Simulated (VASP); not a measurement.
Computed with PBE GGA, VASP's PBE PAW potentials (set 64) (plane waves; VASP).

VASP ran on this input.

INCAR:
```
! general
SYSTEM  = Te
PREC    = Accurate
ENCUT   = 400   ! plane-wave cut-off (eV)
LREAL   = .False.   ! projection in real space or not
LASPH   = .True.   ! aspherical one-centre terms

! electronic loop
EDIFF   = 1E-6
NELM    = 100   ! most electronic steps
ALGO    = Normal
IMIX    = 1
AMIX    = 0.1
BMIX    = 3.0
LMAXMIX = 4   ! l cut-off of mixed one-centre charges

! smearing
ISMEAR  = 0   ! Gaussian
SIGMA   = 0.05   ! width (eV)

! functional
GGA     = PE   ! PBE

! ions
ISIF    = 2

! output
LWAVE   = .False.
LCHARG  = .False.
```

### POSCAR
```
Te
4.5491990
  0.5000001099  -0.8660254256   0.0000000000
  0.5000001099   0.8660254256   0.0000000000
  0.0000000000   0.0000000000   1.3295967048
Te
3
Cartesian
  0.1315000289   0.2277646869   0.8863982464
  0.7370001620  -0.0000000000   0.0000000000
  0.1315000289  -0.2277646869   0.4431984584
```

KPOINTS:
```
kpoints
0
G
  5 5 4
```

POTCAR, in this order: Te (PBE.64 set). Program: vasp_std.

What VASP printed:

OSZICAR:
```
       N       E                     dE             d eps       ncg     rms          rms(c)
DAV:   1     0.729381681981E+02    0.72938E+02   -0.56539E+03   442   0.896E+02
DAV:   2    -0.435481537458E+01   -0.77293E+02   -0.74424E+02   620   0.144E+02
DAV:   3    -0.935185584583E+01   -0.49970E+01   -0.49622E+01   537   0.425E+01
DAV:   4    -0.944076207275E+01   -0.88906E-01   -0.88853E-01   561   0.697E+00
DAV:   5    -0.944247193374E+01   -0.17099E-02   -0.17099E-02   545   0.926E-01    0.109E+01
DAV:   6    -0.943991486089E+01    0.25571E-02   -0.11472E-03   562   0.219E-01    0.994E+00
DAV:   7    -0.943749643768E+01    0.24184E-02   -0.37183E-04   517   0.133E-01    0.899E+00
DAV:   8    -0.943529647638E+01    0.22000E-02   -0.28651E-04   467   0.117E-01    0.813E+00
DAV:   9    -0.943330723510E+01    0.19892E-02   -0.24300E-04   477   0.107E-01    0.735E+00
DAV:  10    -0.943151833337E+01    0.17889E-02   -0.21125E-04   447   0.100E-01    0.665E+00
DAV:  11    -0.942991773373E+01    0.16006E-02   -0.18483E-04   467   0.936E-02    0.602E+00
DAV:  12    -0.942849219745E+01    0.14255E-02   -0.16170E-04   447   0.875E-02    0.544E+00
DAV:  13    -0.942722791588E+01    0.12643E-02   -0.14179E-04   467   0.820E-02    0.493E+00
DAV:  14    -0.942611100080E+01    0.11169E-02   -0.12440E-04   452   0.768E-02    0.446E+00
DAV:  15    -0.942512788120E+01    0.98312E-03   -0.10933E-04   467   0.720E-02    0.404E+00
DAV:  16    -0.942426552510E+01    0.86236E-03   -0.96135E-05   447   0.675E-02    0.366E+00
DAV:  17    -0.942351163399E+01    0.75389E-03   -0.84652E-05   467   0.634E-02    0.332E+00
DAV:  18    -0.942285471259E+01    0.65692E-03   -0.74569E-05   452   0.595E-02    0.301E+00
DAV:  19    -0.942228414372E+01    0.57057E-03   -0.65789E-05   467   0.559E-02    0.273E+00
DAV:  20    -0.942179018490E+01    0.49396E-03   -0.58065E-05   447   0.526E-02    0.247E+00
DAV:  21    -0.942136397218E+01    0.42621E-03   -0.51313E-05   467   0.494E-02    0.225E+00
DAV:  22    -0.942099747441E+01    0.36650E-03   -0.45379E-05   457   0.465E-02    0.204E+00
DAV:  23    -0.942068345492E+01    0.31402E-03   -0.40135E-05   467   0.438E-02    0.185E+00
DAV:  24    -0.942041542792E+01    0.26803E-03   -0.35595E-05   452   0.413E-02    0.168E+00
DAV:  25    -0.942018760461E+01    0.22782E-03   -0.31510E-05   472   0.389E-02    0.153E+00
DAV:  26    -0.941999482315E+01    0.19278E-03   -0.27959E-05   447   0.366E-02    0.139E+00
DAV:  27    -0.941983251007E+01    0.16231E-03   -0.24821E-05   477   0.346E-02    0.127E+00
DAV:  28    -0.941969661732E+01    0.13589E-03   -0.22045E-05   452   0.326E-02    0.116E+00
DAV:  29    -0.941958357458E+01    0.11304E-03   -0.19600E-05   477   0.308E-02    0.105E+00
DAV:  30    -0.941949023959E+01    0.93335E-04   -0.17432E-05   452   0.290E-02    0.960E-01
DAV:  31    -0.941941385534E+01    0.76384E-04   -0.15521E-05   482   0.274E-02    0.876E-01
DAV:  32    -0.941935200593E+01    0.61849E-04   -0.13819E-05   452   0.259E-02    0.800E-01
DAV:  33    -0.941930258109E+01    0.49425E-04   -0.12325E-05   482   0.245E-02    0.731E-01
DAV:  34    -0.941926374066E+01    0.38840E-04   -0.10989E-05   457   0.231E-02    0.669E-01
DAV:  35    -0.941923388371E+01    0.29857E-04   -0.98109E-06   472   0.219E-02    0.612E-01
DAV:  36    -0.941921162049E+01    0.22263E-04   -0.87635E-06   462   0.207E-02    0.560E-01
DAV:  37    -0.941919574709E+01    0.15873E-04   -0.78258E-06   467   0.196E-02    0.513E-01
DAV:  38    -0.941918522225E+01    0.10525E-04   -0.70088E-06   457   0.185E-02    0.471E-01
DAV:  39    -0.941917914926E+01    0.60730E-05   -0.62639E-06   462   0.175E-02    0.432E-01
DAV:  40    -0.941917675532E+01    0.23939E-05   -0.56148E-06   452   0.166E-02    0.397E-01
DAV:  41    -0.941917737879E+01   -0.62347E-06   -0.50292E-06   462   0.157E-02
   1 F= -.94191774E+01 E0= -.94191774E+01  d E =-.760798E-11
```

### OUTCAR
```
------------------------ aborting loop because EDIFF is reached ----------------------------------------
  FORCE on cell =-STRESS in cart. coord.  units (eV):
  Direction    XX          YY          ZZ          XY          YZ          ZX
  --------------------------------------------------------------------------------------
  Total       -0.4650027     -0.4650025     -0.8439641      0.0000000     -0.0000000      0.0000000
  in kB       -6.8724337     -6.8724310    -12.4732348      0.0000000     -0.0000000      0.0000000
  external PRESSURE =      -8.7393665 kB  Pullay stress =       0.0000000 kB
  volume of cell :      108.41
      direct lattice vectors                 reciprocal lattice vectors
     2.274600000 -3.939722000  0.000000000     0.219818869 -0.126912508  0.000000000
     2.274600000  3.939722000  0.000000000     0.219818869  0.126912508  0.000000000
     0.000000000  0.000000000  6.048600000     0.000000000  0.000000000  0.165327514
 POSITION                                       TOTAL-FORCE (eV/Angst)
 -----------------------------------------------------------------------------------
      0.59822      1.03615      4.03240        -0.012879     -0.022308     -0.000000
      3.35276      0.00000      0.00000         0.025759      0.000000      0.000000
      0.59822     -1.03615      2.01620        -0.012879      0.022308      0.000000
 -----------------------------------------------------------------------------------
    total drift:                               -0.000135     -0.000358      0.000013
  FREE ENERGIE OF THE ION-ELECTRON SYSTEM (eV)
  ---------------------------------------------------
  free  energy   TOTEN  =        -9.4191773788 eV

  energy  without entropy=       -9.4191773788  energy(sigma->0) =       -9.41917738
```
(Selected blocks of OUTCAR.)

The compound is Te in the trig structure. The cell was not relaxed at this level. The run is one of a series of settings (AMIX = 0.1, BMIX = 3.0, IMIX = 1 against the base run), some of them coarse on purpose.
